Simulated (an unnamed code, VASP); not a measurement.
## Be3Se2O: VASP beside the unnamed code

Contents of INCAR:

```
SYSTEM = Be3Se2O
ALGO = Normal ; EDIFF = 1E-7
EDIFFG = -0.08 ; ENCUT = 600
GGA = PE ; IBRION = 2
ISIF = 3 ; ISMEAR = 0
LASPH = .True. ; LCHARG = .False.
LREAL = .False. ; LWAVE = .False.
NELM = 80 ; NSW = 36
PREC = Accurate ; SIGMA = 0.15
```

Contents of KPOINTS:

```
k-points
0
Gamma
  3 3 3
  0 0 0
```

The input POSCAR:

```
Be3Se2O
1.0
    4.8611047400      0.0000000000      0.0000000000
   -2.4305523700      4.2098402000      0.0000000000
    0.0000000000      0.0000000000      4.4845598000
Be Se O
3 2 1
Direct
    0.6593225000      0.0000000000      0.1588915500
    0.0000000000      0.6593225000      0.1588915500
    0.3406775000      0.3406775000      0.1588915500
    0.3333333300      0.6666666700      0.2785783000
    0.6666666700      0.3333333300      0.2785783000
    0.0000000000      0.0000000000      0.1096661500
```

Input for the unnamed code:

```yaml
crystal:
  lattice:
    - [4.86110474, 0.0, 0.0]
    - [-2.43055237, 4.2098402, 0.0]
    - [0.0, 0.0, 4.4845598]
  atoms:
    - { symbol: Be, position: [0.6593225, 0.0, 0.15889155] }
    - { symbol: Be, position: [0.0, 0.6593225, 0.15889155] }
    - { symbol: Be, position: [0.3406775, 0.3406775, 0.15889155] }
    - { symbol: Se, position: [0.33333333, 0.66666667, 0.2785783] }
    - { symbol: Se, position: [0.66666667, 0.33333333, 0.2785783] }
    - { symbol: O, position: [0.0, 0.0, 0.10966615] }
basis:
  ecutwfc: 420
kpoints:
  mp_grid: { grid: [3, 3, 3] }
hamiltonian:
  xc: pbe
scf:
  occupations: { method: gaussian, width: 0.15 }
  lower_state_search: "off"
output:
  forces: true
  stress: true
  eigenvalues: true
relax:
  adjacent_minimum: "off"
  f_tol: 0.08
  max_steps: 16
  cell: { stress_tol: 0.8 }
```

Alike in both runs: task relaxation of cell and atoms; functional PBE; k mesh 3 × 3 × 3; occupations gaussian, width 0.15 eV; no spin polarisation.

|  | VASP | unnamed code |
| --- | --- | --- |
| version | VASP 6.6.1 | unnamed code |
| potentials or method | VASP PAW PBE potentials, release 64 (Be, Se, O) | scalar-relativistic, plane waves, PAW |
| plane-wave cutoff (eV) | 600 | 420 |
| valence electrons in the cell | 24 | 44 |

|  | VASP | unnamed code | unnamed code less VASP |
| --- | --- | --- | --- |
| gap on the k mesh at the Fermi level, each at its own relaxed structure (eV) | 2.64 | 2.67 | +0.036 |
| relaxed volume (Å³/atom) | 22.67 | 23.46 | +0.784 |
| relaxed cell length with the largest relative difference (Å) | 4.718 | 4.853 | +0.1344 |
| energy change over the relaxation (meV/atom) | -1995 | -1973 | +21.4 |

The two sets of potentials don't hold the same shells in valence.

Caveats: the k mesh is coarse (spacing up to 0.50 Å⁻¹), so the values aren't converged; the volume moved by over 15 % (VASP); this functional lacks dispersion, which binds the layers, so the pressure and a relaxed spacing across them are unreliable, and here the layers came unbound.

Cost of the runs:

|  | VASP | unnamed code |
| --- | --- | --- |
| wall time | not given | 53 s |
| run on | 1 core | 1 thread |
| processor | Intel Xeon Platinum 8259CL (Skylake/Cascade Lake) | Intel Xeon Platinum 8259CL (Skylake/Cascade Lake) |
| launch command | `mpirun -np 1 vasp_std > vasp.out` | `dft run input.yaml --threads 1 --pin off --max-ram 2560MiB --backend cpu --events-out ev --progress --plain --runs-dir out` |

Each time is that of a single run on a host shared with other jobs, which can slow it. The unnamed code's time covers its whole relaxation, of 12 steps. The unnamed code was a development build. These times show the scale of the cost.
